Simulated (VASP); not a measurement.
Data:

```xyz
64
Lattice="7.1466 0.0000 0.0000 0.0000 7.1466 0.0000 0.0000 0.0000 7.1466" Properties=species:S:1:pos:R:3 pbc="T T T"
C      3.5733     0.0000     0.0000
C      4.4666     0.8933     0.8933
C      5.3599     1.7866     0.0000
C      6.2532     2.6800     0.8933
C      5.3599     0.0000     1.7866
C      6.2532     0.8933     2.6800
C      0.0000     0.0000     0.0000
C      0.8933     0.8933     0.8933
C      1.7866     1.7866     0.0000
C      2.7008     2.7254     0.9035
C      3.5733     3.5733     0.0000
C      4.4463     4.4711     0.9397
C      5.3599     5.3599     0.0000
C      6.2532     6.2532     0.8933
C      1.7866     0.0000     1.7866
C      2.6604     0.8571     2.7276
C      3.5240     1.8262     1.7720
C      4.5094     2.6700     2.6768
C      5.3546     3.6142     1.8009
C      6.2272     4.4843     2.6729
C      3.5733     0.0000     3.5733
C      4.4988     0.9071     4.5164
C      5.3626     1.7611     3.5260
C      6.2723     2.6596     4.4936
C      5.3599     0.0000     5.3599
C      6.2532     0.8933     6.2532
C      0.0000     3.5733     0.0000
C      0.8933     4.4666     0.8933
C      1.7866     5.3599     0.0000
C      2.6800     6.2532     0.8933
C      0.0000     1.7866     1.7866
C      0.8665     2.7094     2.6630
C      1.7392     3.6199     1.8315
C      2.7177     4.4868     2.6474
C      3.6038     5.3486     1.8078
C      4.4455     6.2128     2.6967
C      0.0000     0.0000     3.5733
C      0.8933     0.8933     4.4666
C      1.7833     1.7496     3.5775
C      2.6480     2.6710     4.4819
C      4.4213     4.4624     4.4279
C      5.3766     5.3258     3.5997
C      6.2532     6.2532     4.4666
C      1.7866     0.0000     5.3599
C      2.6800     0.8933     6.2532
C      3.5869     1.7609     5.3877
C      4.4236     2.7067     6.2468
C      5.4068     3.6005     5.3436
C      6.2532     4.4666     6.2532
C      0.0000     5.3599     1.7866
C      0.8933     6.2532     2.6800
C      0.0000     3.5733     3.5733
C      0.9342     4.4213     4.4729
C      1.8302     5.3219     3.5726
C      2.7029     6.2924     4.4173
C      0.0000     1.7866     5.3599
C      0.8933     2.6800     6.2532
C      1.7683     3.5865     5.3313
C      2.6816     4.4786     6.2253
C      3.5632     5.3842     5.3443
C      4.4666     6.2532     6.2532
C      0.0000     5.3599     5.3599
C      0.8933     6.2532     6.2532
N      3.5317     3.5821     3.5960
```
Cell charge -2.

The numbers are results of PBE GGA, VASP's PBE PAW potentials (set 64) (plane waves; VASP 6.6.1), not measurements. Run with PREC = Normal, LREAL = Auto, ISYM = 0, NELECT = 259.0, EDIFF = 1E-5, 400 eV cut-off, 1×1×1 Γ-centred mesh, Gaussian smearing of 0.050 eV, potentials C N. Starting moments (MAGMOM): 64*0.0156. The cell's moment is fixed (NUPDOWN = 1).

The cell is charged, with a uniform compensating background. The supercell is sampled at Γ alone, which is coarse: total energies, pressure and levels can be off, energies of defects by several tenths of an eV.

Q: The ions are relaxed. Give the cell that the relaxation ends in.

A: 
```xyz
64
Lattice="7.1466 0.0000 0.0000 0.0000 7.1466 0.0000 0.0000 0.0000 7.1466" Properties=species:S:1:pos:R:3 pbc="T T T"
C      3.5731     7.1346     7.1348
C      4.4670     0.8718     0.8717
C      5.3617     1.7854     7.1360
C      6.2755     2.6803     0.8718
C      5.3620     7.1362     1.7851
C      6.2754     0.8720     2.6802
C      7.1457     0.0012     0.0015
C      0.9054     0.8917     0.8923
C      1.7941     1.7927     0.0019
C      2.6999     2.6866     0.9133
C      3.5759     3.5710     0.0176
C      4.4605     4.4473     0.9131
C      5.3544     5.3529     0.0014
C      6.2553     6.2415     0.8920
C      1.7941     0.0017     1.7928
C      2.6998     0.9133     2.6866
C      3.6199     1.7708     1.7707
C      4.6414     2.5056     2.5060
C      5.3765     3.5272     1.7706
C      6.2340     4.4474     2.6867
C      3.5759     0.0180     3.5712
C      4.4604     0.9133     4.4473
C      5.3764     1.7710     3.5271
C      6.2339     2.6867     4.4473
C      5.3541     0.0017     5.3530
C      6.2549     0.8920     6.2418
C      0.0126     3.5740     7.1346
C      0.8957     4.4661     0.9018
C      1.7846     5.3625     0.0128
C      2.6808     6.2516     0.9019
C      0.0113     1.7853     1.7853
C      0.9064     2.6834     2.6837
C      1.8120     3.5684     1.8164
C      2.6539     4.4935     2.7245
C      3.5786     5.3355     1.8164
C      4.4638     6.2412     2.6836
C      0.0125     7.1347     3.5739
C      0.8953     0.9018     4.4663
C      1.8116     1.8162     3.5687
C      2.6535     2.7239     4.4936
C      4.4230     4.4935     4.4933
C      5.3309     5.3355     3.5687
C      6.2453     6.2517     4.4662
C      1.7843     0.0128     5.3630
C      2.6807     0.9018     6.2518
C      3.5783     1.8162     5.3357
C      4.4635     2.6835     6.2409
C      5.3307     3.5685     5.3353
C      6.2452     4.4660     6.2514
C      7.1456     5.3530     1.7928
C      0.8899     6.2572     2.6865
C      7.1295     3.5711     3.5712
C      0.8911     4.4787     4.4787
C      1.7682     5.3789     3.5890
C      2.6684     6.2560     4.4787
C      7.1453     1.7928     5.3531
C      0.8900     2.6864     6.2572
C      1.7683     3.5888     5.3788
C      2.6684     4.4784     6.2560
C      3.5580     5.3787     5.3787
C      4.4605     6.2571     6.2571
C      7.1343     5.3626     5.3627
C      0.8886     6.2583     6.2585
N      3.4115     3.7357     3.7359
```
Cell charge -2. The cell ends with 1.00 μB, on the first 30 sites 0.01 0.00 0.00 0.00 0.00 0.00 0.00 0.00 0.00 0.01 0.01 0.01 0.00 0.00 0.00 0.01 0.01 0.02 0.01 0.01 0.01 0.01 0.01 0.01 0.00 0.00 0.01 0.01 0.01 0.01 μB.

Q: How much energy does the relaxation gain?

A: The energy (σ→0) changes by -46.1 meV/atom, in 19 ionic steps. Part of this comes from the start, in which the atoms around the nitrogen are shifted irregularly off their lattice sites, so it isn't the relaxation energy of the defect alone.

The cell is a supercell with a defect, built from C (diamond): N_C, charge -2. The nitrogen's deep level holds only two electrons. The unpaired third one sits in the conduction band, spread thinly over the cell, so this isn't a localized charge state of the defect.
